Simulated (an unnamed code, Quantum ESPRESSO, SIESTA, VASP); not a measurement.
One structure in several programs: Ni3Al (P1, 4 atoms in the cell)

Self-consistent single point, at a second geometry (atoms moved at random). First geometry:

```
Ni3Al
1.0
    3.57000     0.00000     0.00000
    0.00000     3.57000     0.00000
    0.00000     0.00000     3.57000
Al Ni
1 3
Direct
  0.00000   0.00000   0.00000
  0.00000   0.50000   0.50000
  0.50000   0.00000   0.50000
  0.50000   0.50000   0.00000
```
Moments meant for the start (each program seeds them in its own way; μB, in the order of the atoms Al Ni Ni Ni): 0.0 0.5 0.5 0.5.

Second geometry:
```
Ni3Al
1.0
    3.57000     0.00000     0.00000
    0.00000     3.57000     0.00000
    0.00000     0.00000     3.57000
Al Ni
1 3
Direct
  0.99034   0.98467   0.99570
  0.01494   0.49954   0.49941
  0.50200   0.00421   0.50394
  0.49273   0.51158   0.00095
```
Moments meant for the start (each program seeds them in its own way; μB, in the order of the atoms Al Ni Ni Ni): 0.0 0.5 0.5 0.5.

Shared settings, as the unnamed code writes them: kpoints.mp_grid.grid = 7 7 7; scf.occupations.method = gaussian; scf.occupations.width = 0.136 eV. Potentials and cutoffs stand in the table.

```json
[
 {"code": "SIESTA", "model": "GGA PBE, numerical atomic orbitals TZP, PseudoDojo PBE standard norm-conserving potentials (rewritten from UPF to PSML)", "ΔF from the first geometry (meV/atom)": "12.8", "pressure (GPa)": "-2.12", "largest force (eV/Å)": "0.685", "size of the net moment (μB/atom)": "0.19", "cutoff": "grid 400 Ry"},
 {"code": "unnamed code", "model": "PBE, default PAW files", "ΔF from the first geometry (meV/atom)": "12.0", "pressure (GPa)": "0.00", "largest force (eV/Å)": "0.609", "size of the net moment (μB/atom)": "0.19", "cutoff": "default"},
 {"code": "VASP", "model": "PBE, VASP's PBE PAW potentials (set 64)", "ΔF from the first geometry (meV/atom)": "11.9", "pressure (GPa)": "0.04", "largest force (eV/Å)": "0.613", "size of the net moment (μB/atom)": "0.18", "cutoff": "300 eV"},
 {"code": "Quantum ESPRESSO", "model": "PBE, PSlibrary ultrasoft (PBE) pseudopotentials", "ΔF from the first geometry (meV/atom)": "12.3", "pressure (GPa)": "-0.53", "largest force (eV/Å)": "0.620", "size of the net moment (μB/atom)": "0.16", "cutoff": "50 Ry"}
]
```

Size of the force on each atom (eV/Å): Sizes of forces hide their directions.

| code | Al1 | Ni2 | Ni3 | Ni4 |
|---|---|---|---|---|
| SIESTA | 0.685 | 0.550 | 0.191 | 0.628 |
| unnamed code | 0.609 | 0.534 | 0.180 | 0.591 |
| VASP | 0.613 | 0.523 | 0.179 | 0.587 |
| Quantum ESPRESSO | 0.620 | 0.547 | 0.184 | 0.603 |

On the unnamed code's run: the magnetic order is the one reached from the typed start; others were not searched systematically.

The spread over the programs that give each value: ΔF from the first geometry within 0.9 meV/atom; pressure within 2.16 GPa; largest force within 0.076 eV/Å; size of the net moment within 0.03 μB/atom.

SIESTA uses small atom-centred bases, whose incompleteness enters pressures, forces and empty levels differently from a plane-wave cutoff. The unnamed code's pressure is given at a fixed set of plane waves, as the other plane-wave codes print theirs; with its correction for the finite basis it is 0.06 GPa. In the pressure, SIESTA (by 2.12) lies more than 1 GPa from the median of the plane-wave programs.

VASP's run is marked for a possible Pulay error in its stress at this cutoff; no cutoff test was made.

The starting cell has typed, rounded lattice constants, without a prior relaxation at this level. For this run, on top of that: atoms moved at random.

Keys are those of the unnamed code.
